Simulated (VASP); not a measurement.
```
MgTe
1.0
    4.23220     0.00000     0.00000
   -2.11610     3.66519     0.00000
    0.00000     0.00000     6.87390
Mg Te
2 2
Direct
  0.00000   0.00000   0.50000
  0.00000   0.00000   0.00000
  0.33333   0.66667   0.25000
  0.66667   0.33333   0.75000
```

Method: PBE GGA, VASP's PBE PAW potentials (set 64) (plane waves; VASP). Settings: 400 eV cut-off, Gaussian smearing of 0.050 eV, potentials Mg Te.

Unless said otherwise, spin-orbit coupling is left out, though it shifts the bands of the heavy elements here.

Problem. Estimate the band gap (along the path) with the smallest direct gap where there is one.

Solution. 
The band gap (along the path) is 0.81 eV. The smallest direct gap (along the path) comes out as 1.77 eV.

The absolute energy has meaning only against runs of the same code, potentials and settings.

The structure comes from a computed database's MgTe entry (P6_3/mmc); how it stands against other phases isn't given here. It was relaxed first.
